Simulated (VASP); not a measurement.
# MgAl16 in VASP: notebook

The runs below take MgAl16 through single point, with PBE.

Program: VASP 6.6.1. These are calculated values, not measurements. Logs are shortened: lines on timing, memory, paths and dates and some standing lists are left out, and cuts for length are marked.

## (1) The cell of the first run

The cell holds a slab with vacuum, 17 atoms: a = 8.100 Å, b = 5.728 Å, c = 16.296 Å, α = 90.00°, β = 90.00°, γ = 90.00°.

## (2) Single point, PBE

Contents of INCAR:

```
PREC = Accurate ; ENCUT = 520
EDIFF = 1E-6 ; ISMEAR = 0
SIGMA = 0.05 ; LREAL = Auto
LASPH = True ; NELM = 100
ALGO = Normal ; ISIF = 2
LWAVE = False ; LCHARG = False
GGA = PE ; NBANDS = 39
```

Contents of KPOINTS:

```
regular mesh
0
Gamma
  2 3 1
```

Contents of POSCAR:

```
MgAl16
1.0
    8.1000000000      0.0000000000      0.0000000000
    0.0000000000      5.7275650000      0.0000000000
    0.0000000000      0.0000000000     16.2956740000
Al Mg
16 1
Direct
    0.2500000000      0.2500000000      0.0613660000
    0.7500000000      0.2500000000      0.0613660000
    0.2500000000      0.7500000000      0.0613660000
    0.7500000000      0.7500000000      0.0613660000
    0.0011266897     -0.0004011592      0.1379534426
    0.4993786816      0.0000016810      0.1379964935
    0.0009155919      0.5010490546      0.1379959267
    0.4995938788      0.5005356254      0.1380279666
    0.2510789194      0.2506784742      0.2204680685
    0.7508812772      0.2505012207      0.2288565977
    0.2509934523      0.7503010487      0.2269408572
    0.7509910854      0.7510460590      0.2283716961
    0.0025130745     -0.0021363660      0.3048296397
    0.5000281871     -0.0021011057      0.3048471623
    0.0016164018      0.5042387703      0.3048128715
    0.5009471554      0.5041422884      0.3048236701
    0.2514440959      0.2536037850      0.3936070654
```

Potentials or basis: VASP PAW PBE potentials, release 64 (Al, Mg).

Launch:

```bash
$ cat potpaw_PBE.64/Al/POTCAR potpaw_PBE.64/Mg/POTCAR > POTCAR
$ mpirun -np 1 vasp_std > vasp.out
```

OUTCAR:

```text
PREC = Accurate
   ENCUT = 520
   EDIFF = 1E-6
   ISMEAR = 0
   LREAL = Auto
   LASPH = True
   NELM = 100
   ISIF = 2
   GGA = PE

 ion  position               nearest neighbor table
   1  0.250  0.250  0.061-   9 2.59   5 2.77   6 2.77   7 2.77   8 2.78   3 2.86   3 2.86
   2  0.750  0.250  0.061-  10 2.73   6 2.78   8 2.78   5 2.78   7 2.79   4 2.86   4 2.86
   3  0.250  0.750  0.061-  11 2.70   7 2.77   5 2.77   8 2.77   6 2.77   1 2.86   1 2.86
   4  0.750  0.750  0.061-  12 2.72   8 2.78   7 2.78   6 2.78   5 2.78   2 2.86   2 2.86
   5  0.001  1.000  0.138-  13 2.72   3 2.77   1 2.77   4 2.78   2 2.78   9 2.82   7 2.86  11 2.87
                             7 2.87  12 2.88  10 2.89
   6  0.499  0.000  0.138-  14 2.72   1 2.77   3 2.77   2 2.78   4 2.78   9 2.81   8 2.86  11 2.86
                             8 2.87  12 2.89  10 2.90
   7  0.001  0.501  0.138-  15 2.72   3 2.77   1 2.77   4 2.78   2 2.79   9 2.82   5 2.86  11 2.87
                             5 2.87  12 2.88  10 2.89
   8  0.500  0.501  0.138-  16 2.72   3 2.77   1 2.78   4 2.78   2 2.78   9 2.81   6 2.86  11 2.86
                             6 2.87  12 2.89  10 2.90
   9  0.251  0.251  0.220-   1 2.59   8 2.81   6 2.81  17 2.82   7 2.82   5 2.82  13 2.84  14 2.84
                            15 2.84  16 2.84  11 2.86  11 2.87
  10  0.751  0.251  0.229-   2 2.73  16 2.78  14 2.78  15 2.79  13 2.79  12 2.86  12 2.87   7 2.89
                             5 2.89   8 2.90   6 2.90
  11  0.251  0.750  0.227-   3 2.70  13 2.77  15 2.77  14 2.77  16 2.77   6 2.86   9 2.86   8 2.86
                             9 2.87   5 2.87   7 2.87
  12  0.751  0.751  0.228-   4 2.72  16 2.77  15 2.77  14 2.77  13 2.78  10 2.86  10 2.87   5 2.88
                             7 2.88   6 2.89   8 2.89
  13  0.003  0.998  0.305-   5 2.72  11 2.77  12 2.78  10 2.79  15 2.83   9 2.84  17 2.88  15 2.90

  14  0.500  0.998  0.305-   6 2.72  12 2.77  11 2.77  10 2.78  16 2.83   9 2.84  17 2.88  16 2.90

  15  0.002  0.504  0.305-   7 2.72  12 2.77  11 2.77  10 2.79  13 2.83   9 2.84  17 2.87  13 2.90

  16  0.501  0.504  0.305-   8 2.72  12 2.77  11 2.77  10 2.78  14 2.83   9 2.84  17 2.87  14 2.90

  17  0.251  0.254  0.394-   9 2.82  16 2.87  15 2.87  14 2.88  13 2.88

  LATTYP: Found a simple orthorhombic cell.
 ALAT       =     5.7275650000
 B/A-ratio  =     1.4142135445
 C/A-ratio  =     2.8451312207

  Lattice vectors:

 A1 = (   0.0000000000,  -5.7275650000,   0.0000000000)
 A2 = (   8.1000000000,   0.0000000000,   0.0000000000)
 A3 = (   0.0000000000,   0.0000000000,  16.2956740000)

Analysis of symmetry for initial positions (statically):
=====================================================================
 Subroutine PRICEL returns:
 Original cell was already a primitive cell.

 Routine SETGRP: Setting up the symmetry group for a
 simple orthorhombic supercell.

 Subroutine GETGRP returns: Found  1 space group operations
 (whereof  1 operations were pure point group operations)
 out of a pool of  8 trial point group operations.

The static configuration has the point symmetry C_1 .

Analysis of symmetry for dynamics (positions and initial velocities):
=====================================================================
 Subroutine PRICEL returns:
 Original cell was already a primitive cell.

 Routine SETGRP: Setting up the symmetry group for a
 simple orthorhombic supercell.

 Subroutine GETGRP returns: Found  1 space group operations
 (whereof  1 operations were pure point group operations)
 out of a pool of  8 trial point group operations.

The dynamic configuration has the point symmetry C_1 .

 Subroutine INISYM returns: Found  1 space group operations
 (whereof  1 operations are pure point group operations),
 and found     1 'primitive' translations

----------------------------------------------------------------------------------------

                                     Primitive cell

  volume of cell :     756.0097

  direct lattice vectors                    reciprocal lattice vectors
     8.100000000  0.000000000  0.000000000     0.123456790  0.000000000  0.000000000
     0.000000000  5.727565000  0.000000000     0.000000000  0.174594265  0.000000000
     0.000000000  0.000000000 16.295674000     0.000000000  0.000000000  0.061365980

  length of vectors
     8.100000000  5.727565000 16.295674000     0.123456790  0.174594265  0.061365980

  position of ions in fractional coordinates (direct lattice)
     0.250000000  0.250000000  0.061366000
     0.750000000  0.250000000  0.061366000
     0.250000000  0.750000000  0.061366000
     0.750000000  0.750000000  0.061366000
     0.001126690  0.999598841  0.137953443
     0.499378682  0.000001681  0.137996493
[... 9 lines left out ...]
     0.500947155  0.504142288  0.304823670
     0.251444096  0.253603785  0.393607065

  ion indices of the primitive-cell ions
   primitive index   ion index
                 1           1
                 2           2
                 3           3
                 4           4
                 5           5
                 6           6
[... 9 lines left out ...]
                16          16
                17          17

----------------------------------------------------------------------------------------

 KPOINTS: regular mesh

Automatic generation of k-mesh.
 Grid dimensions read from file:
 generate k-points for:    2    3    1

 Generating k-lattice:

  Cartesian coordinates                     Fractional coordinates (reciprocal lattice)
     0.061728395  0.000000000  0.000000000     0.500000000  0.000000000  0.000000000
     0.000000000  0.058198088  0.000000000     0.000000000  0.333333333  0.000000000
     0.000000000  0.000000000  0.061365980     0.000000000  0.000000000  1.000000000

  Length of vectors
     0.061728395  0.058198088  0.061365980

  Shift w.r.t. Gamma in fractional coordinates (k-lattice)
     0.000000000  0.000000000  0.000000000

 Subroutine IBZKPT returns following result:
 ===========================================

 Found      4 irreducible k-points:

 Following reciprocal coordinates:
            Coordinates               Weight
  0.000000  0.000000  0.000000      1.000000
  0.500000  0.000000  0.000000      1.000000
  0.000000  0.333333  0.000000      2.000000
  0.500000  0.333333  0.000000      2.000000
   k-points           NKPTS =      4   k-points in BZ     NKDIM =      4   number of bands    NBANDS=     39
   number of dos      NEDOS =    301   number of ions     NIONS =     17
   total plane-waves  NPLWV = 362880
   dimension x,y,z NGX =    60 NGY =   48 NGZ =  126
   dimension x,y,z NGXF=   120 NGYF=   96 NGZF=  252
   ions per type =              16   1
   NGX,Y,Z   is equivalent  to a cutoff of  12.31, 13.93, 12.85 a.u.
   NGXF,Y,Z  is equivalent  to a cutoff of  24.63, 27.86, 25.71 a.u.
 SYSTEM =  unknown system
   PREC   = accura    normal or accurate (medium, high low for compatibility)
   ISTART =      0    job   : 0-new  1-cont  2-samecut
   ICHARG =      2    charge: 1-file 2-atom 10-const
   ISPIN  =      1    spin polarized calculation?
   LNONCOLLINEAR =      F non collinear calculations
   LSORBIT =      F    spin-orbit coupling
   LASPH  =      T    aspherical Exc in radial PAW
   ENCUT  =  520.0 eV  38.22 Ry    6.18 a.u.  15.06 10.65 30.30*2*pi/ulx,y,z
   NELM   =    100;   NELMIN=  2; NELMDL= -5     # of ELM steps
   EDIFF  = 0.1E-05   stopping-criterion for ELM
   LREAL  =      T    real-space projection
   EDIFFG = 0.1E-04   stopping-criterion for IOM
   NSW    =      0    number of steps for IOM
   IBRION =     -1    ionic relax: 0-MD 1-quasi-New 2-CG
   NFREE  =      0    steps in history (QN), initial steepest desc. (CG)
   ISIF   =      2    stress and relaxation
   ISYM   =      2    0-nonsym 1-usesym 2-fastsym
   POTIM  = 0.5000    time-step for ionic-motion
   TEBEG  =    0.0;   TEEND  =   0.0 temperature during run
   PSTRESS=    0.0 pullay stress
   NELECT =      50.0000    total number of electrons
   NUPDOWN=      -1.0000    fix difference up-down
   EMIN   =  10.00;   EMAX   =-10.00  energy-range for DOS
   EFERMI =   0.00;   METHOD = LEGACY
   ISMEAR =     0;   SIGMA  =   0.05  broadening in eV -4-tet -1-fermi 0-gaus
   EFERMI_NEDOS =   21; number of points for ismear=-14 and -15
   IALGO  =     38    algorithm
   IMIX   =      4    mixing-type and parameters
     AMIX     =   0.40;   BMIX     =  1.00
     AMIX_MAG =   1.60;   BMIX_MAG =  1.00
  volume/ion in A,a.u.               =      44.47       300.11
  Fermi-wavevector in a.u.,A,eV,Ry     =   0.662047  1.251088  5.963524  0.438307
  Thomas-Fermi vector in A             =   1.734996
   LORBIT       =      0    0 simple, 1 ext, 2 COOP (PROOUT), +10 PAW based schemes
   GGA     = PE    functional components
   LHFCALC =     F    Hartree Fock is set to
   AEXX    =    0.0000 exact exchange contribution
   IVDW    =     0    specifies the selected vdW correction
   LEPSILON=     F    determine dielectric tensor
   LRPA    =     F    only Hartree local field effects (RPA)
 non-spin polarized calculation
 Gauss-broadening in eV      SIGMA  =   0.05
  energy-cutoff  :      520.00
  volume of cell :      756.01
 maximum number of plane-waves:     20376
   NGX = 31   NGY = 21   NGZ = 61

 number of electron      50.0000000 magnetization

 Free energy of the ion-electron system (eV)
  ---------------------------------------------------
  ext. energy  EPLUGINS =         0.00000000
  ---------------------------------------------------
  free energy    TOTEN  =       -55.90482707 eV

  energy without entropy =      -55.89478270  energy(sigma->0) =      -55.89980488

 E-fermi :   0.5049     XC(G=0):  -4.9699

 val. band max:        0.4620155727   @ k =   0.5000   0.0000   0.0000
 cond. band min:       0.5246650985   @ k =   0.0000   0.0000   0.0000
 fundamental gap:      0.0626495258
 Fermi energy:         0.5048889206

 k-point     1 :       0.0000    0.0000    0.0000
  band No.  band energies     occupation
      1      -9.7456      2.00000
      2      -7.5595      2.00000
      3      -7.5269      2.00000
      4      -7.3001      2.00000
      5      -5.3603      2.00000
      6      -5.3184      2.00000
[... 29 lines left out ...]
     36       2.5472      0.00000
     37       2.7417      0.00000
[... 88 lines left out ...]
      6      -6.1917      2.00000
[... 29 lines left out ...]
     36       3.0464      0.00000
     37       3.0557      0.00000
 [bands above 37 left out]

------------------------ aborting loop because EDIFF is reached ----------------------------------------

  FORCE on cell =-STRESS in cart. coord.  units (eV):
  Direction    XX          YY          ZZ          XY          YZ          ZX
  --------------------------------------------------------------------------------------
  -------------------------------------------------------------------------------------
  Total        5.2367838     -5.7546625      0.2163577     -0.0000996     -0.0459203     -0.0648411
  in kB       11.0980800    -12.1955971      0.4585172     -0.0002112     -0.0973168     -0.1374149
  external PRESSURE =      -0.2130000 kB  Pullay stress =       0.0000000 kB

 VOLUME and BASIS-vectors are now :
 -----------------------------------------------------------------------------
  energy-cutoff  :      520.00
  volume of cell :      756.01
      direct lattice vectors                 reciprocal lattice vectors
     8.100000000  0.000000000  0.000000000     0.123456790  0.000000000  0.000000000
     0.000000000  5.727565000  0.000000000     0.000000000  0.174594265  0.000000000
     0.000000000  0.000000000 16.295674000     0.000000000  0.000000000  0.061365980

 POSITION                                       TOTAL-FORCE (eV/Angst)
 -----------------------------------------------------------------------------------
      2.02500      1.43189      1.00000        -0.002258      0.008966     -0.361721
      6.07500      1.43189      1.00000         0.008329      0.001804      0.136089
      2.02500      4.29567      1.00000         0.007684     -0.002988      0.051668
      6.07500      4.29567      1.00000        -0.001116      0.004645      0.120996
      0.00913      5.72527      2.24804        -0.013460      0.003810     -0.005620
      4.04497      0.00001      2.24875         0.019739     -0.018936     -0.011305
[... 9 lines left out ...]
      4.05767      2.88751      4.96731        -0.010561     -0.006124      0.014585
      2.03670      1.45253      6.41409        -0.002778     -0.006839     -0.008025
 -----------------------------------------------------------------------------------
    total drift:                               -0.002568     -0.005705     -0.000505

  FREE ENERGIE OF THE ION-ELECTRON SYSTEM (eV)
  ---------------------------------------------------
  free  energy   TOTEN  =       -55.9048270691 eV

  energy  without entropy=      -55.8947826951  energy(sigma->0) =      -55.89980488
```

Run time: 4.6 min. Hardware: 1 thread of Intel Xeon 8259CL, shared host; peak memory 0.7 GiB.

What came out:

- Free energy: -55.9048 eV
- Largest force: 0.362 eV/Å
- Band gap on the k mesh: zero (bands 25 and 26 overlap by 0.31 eV)

Forces on the atoms (eV/Å):
```
Al  -0.002  0.009 -0.362
Al   0.008  0.002  0.136
Al   0.008 -0.003  0.052
Al  -0.001  0.005  0.121
Al  -0.013  0.004 -0.006
Al   0.020 -0.019 -0.011
Al  -0.010 -0.004 -0.008
Al   0.013  0.019 -0.013
Al  -0.012  0.001  0.022
Al   0.007 -0.003  0.006
Al   0.002 -0.002  0.012
Al  -0.001  0.004  0.003
Al  -0.002  0.009  0.014
Al  -0.005  0.004  0.015
Al   0.002 -0.011  0.013
Al  -0.011 -0.006  0.015
Mg  -0.003 -0.007 -0.008
```

Levels at points of the mesh, in eV from the Fermi level:
| k point | band 22 | band 23 | band 24 | band 25 | band 26 | band 27 | band 28 | band 29 |
| --- | --- | --- | --- | --- | --- | --- | --- | --- |
| (0.00, 0.00, 0.00) | -0.85 | -0.73 | -0.65 | -0.30 | 0.02 | 0.13 | 0.51 | 1.28 |
| (0.50, 0.00, 0.00) | -0.97 | -0.96 | -0.94 | -0.04 | 0.22 | 0.38 | 0.44 | 0.58 |

Caveat: the k points lie up to 0.39 Å⁻¹ apart; there is no dipole correction, which matters where the two faces differ.

## (3) Single point, PBE

Contents of INCAR:

```
SYSTEM = MgAl16
ALGO = Normal ; EDIFF = 1E-6
ENCUT = 520 ; GGA = PE
ISIF = 2 ; ISMEAR = 0
LASPH = .TRUE. ; LCHARG = .FALSE.
LREAL = Auto ; LWAVE = .FALSE.
NBANDS = 39 ; NELM = 60
PREC = Accurate ; SIGMA = 0.05
```

Contents of KPOINTS:

```
k-points
0
G
  2 3 1
  0 0 0
```

Contents of POSCAR:

```
MgAl16
1.0
    8.1000000000      0.0000000000      0.0000000000
    0.0000000000      5.7275650000      0.0000000000
    0.0000000000      0.0000000000     16.2956740000
Al Mg
16 1
Direct
    0.2500000000      0.2499999564      0.0613659797
    0.7500000000      0.2499999564      0.0613659797
    0.2500000000      0.7500000436      0.0613659797
    0.7500000000      0.7500000436      0.0613659797
    0.0011266667     -0.0004012176      0.1379534225
    0.4993786420      0.0000017459      0.1379965014
    0.0009155556      0.5010490496      0.1379959491
    0.4995938272      0.5005355679      0.1380279822
    0.2510788889      0.2506784297      0.2204680825
    0.7508812346      0.2505012165      0.2288566278
    0.2509934568      0.7503010442      0.2269408433
    0.7509911111      0.7510460379      0.2283717139
    0.0025130864     -0.0021363354      0.3048296131
    0.5000281481     -0.0021010674      0.3048471637
    0.0016164198      0.5042387123      0.3048128601
    0.5009471605      0.5041423362      0.3048236606
    0.2514440741      0.2536037566      0.3936070395
```

Potentials or basis: VASP PAW PBE potentials, release 64 (Al, Mg).

Launch:

```bash
$ cat potpaw_PBE.64/Al/POTCAR potpaw_PBE.64/Mg/POTCAR > POTCAR
$ mpirun -np 1 vasp_std > vasp.out
```

It took 5.2 min on 1 thread of Intel Xeon 8259CL, shared host; peak memory 0.7 GiB.

It converged, with:

- Free energy: -55.9048 eV
- Largest force: 0.362 eV/Å
- Band gap on the k mesh: zero (bands 25 and 26 overlap by 0.31 eV)

Forces in eV/Å, atoms in the order of the input:
```
Al  -0.002  0.009 -0.362
Al   0.008  0.002  0.136
Al   0.008 -0.003  0.052
Al  -0.001  0.005  0.121
Al  -0.013  0.004 -0.006
Al   0.020 -0.019 -0.011
Al  -0.010 -0.004 -0.008
Al   0.013  0.019 -0.013
Al  -0.012  0.001  0.022
Al   0.007 -0.003  0.006
Al   0.002 -0.002  0.012
Al  -0.001  0.004  0.003
Al  -0.002  0.009  0.014
Al  -0.005  0.004  0.015
Al   0.002 -0.011  0.013
Al  -0.011 -0.006  0.015
Mg  -0.003 -0.007 -0.008
```

Levels at points of the mesh, in eV from the Fermi level:
```
           k point  band 23  band 24  band 25  band 26  band 27  band 28
(0.00, 0.00, 0.00)    -0.73    -0.65    -0.30     0.02     0.13     0.51
(0.50, 0.00, 0.00)    -0.96    -0.94    -0.04     0.22     0.38     0.44
```

Caveat: the k points lie up to 0.39 Å⁻¹ apart; there is no dipole correction, which matters where the two faces differ.

## (4) Single point, PBE

Contents of INCAR:

```
SYSTEM = MgAl16
  PREC = Accurate
  ENCUT = 520
  EDIFF = 1E-6
  ISMEAR = 0
  SIGMA = 0.05
  LREAL = Auto
  LASPH = .True.
  NELM = 60
  ALGO = Normal
  ISIF = 2
  LWAVE = .False.
  LCHARG = .True.
  GGA = PE
  LELF = .True.
  LVHAR = .True.
  NBANDS = 39
```

Contents of KPOINTS:

```
regular mesh
0
Gamma
  2 3 1
  0 0 0
```

Contents of POSCAR:

```
MgAl16
1.0
    8.1000000000      0.0000000000      0.0000000000
    0.0000000000      5.7275650000      0.0000000000
    0.0000000000      0.0000000000     16.2956740000
Al Mg
16 1
Direct
    0.2500000000      0.2499999564      0.0613659797
    0.7500000000      0.2499999564      0.0613659797
    0.2500000000      0.7500000436      0.0613659797
    0.7500000000      0.7500000436      0.0613659797
    0.0030758025      0.0000050632      0.1379640388
    0.4968201235      0.0000059362      0.1379595591
    0.0006359259      0.5000007857      0.1383263435
    0.4992935802      0.5000020078      0.1383020426
    0.2498896296      0.2548138694      0.2269603577
    0.7499265432      0.2378761306      0.2262510897
    0.2498907407      0.7452193035      0.2269593758
    0.7499270370      0.7621257899      0.2262509056
    0.0059234568      0.0000104757      0.3057186220
    0.4938007407      0.0000097773      0.3057018691
   -0.0223756790      0.4999932781      0.3035756606
    0.5222083951      0.4999936273      0.3035394547
    0.2498714815      0.4999716284      0.3969887959
```

Launch:

```bash
$ cat potpaw_PBE.64/Al/POTCAR potpaw_PBE.64/Mg/POTCAR > POTCAR
$ mpirun -np 1 vasp_std > vasp.out
```

It took 5 min on 1 thread of Intel Xeon 8259CL, shared host; peak memory 0.7 GiB.

Results (log left out):

```
Free energy            : -55.6808 eV
Largest force          : 0.213 eV/Å
Band gap on the k mesh : zero (bands 25 and 26 overlap by 0.35 eV)
```

Forces on the atoms (eV/Å):
```
Al  -0.001  0.212  0.010
Al  -0.001  0.011 -0.013
Al  -0.001 -0.212  0.010
Al  -0.001 -0.011 -0.013
Al   0.004  0.000  0.003
Al  -0.003  0.000  0.002
Al   0.006  0.000 -0.002
Al  -0.004  0.000 -0.001
Al   0.001 -0.006 -0.003
Al  -0.001  0.005  0.003
Al   0.001  0.006 -0.003
Al  -0.001 -0.005  0.004
Al   0.001  0.000 -0.002
Al   0.000  0.000 -0.003
Al  -0.001  0.000  0.006
Al  -0.001  0.000  0.009
Mg   0.003  0.000 -0.008
```

Levels at points of the mesh, in eV from the Fermi level:
```tsv
k point	band 22	band 23	band 24	band 25	band 26	band 27	band 28	band 29
(0.00, 0.00, 0.00)	-0.90	-0.79	-0.73	-0.22	0.00	0.10	0.43	1.17
(0.50, 0.00, 0.00)	-1.01	-0.99	-0.95	-0.04	0.27	0.37	0.49	0.51
```

Caveat: the k points lie up to 0.39 Å⁻¹ apart; there is no dipole correction, which matters where the two faces differ.

[end of part 1 of 2]

The gap in the log of VASP goes by the Fermi energy; the results here count the filled bands.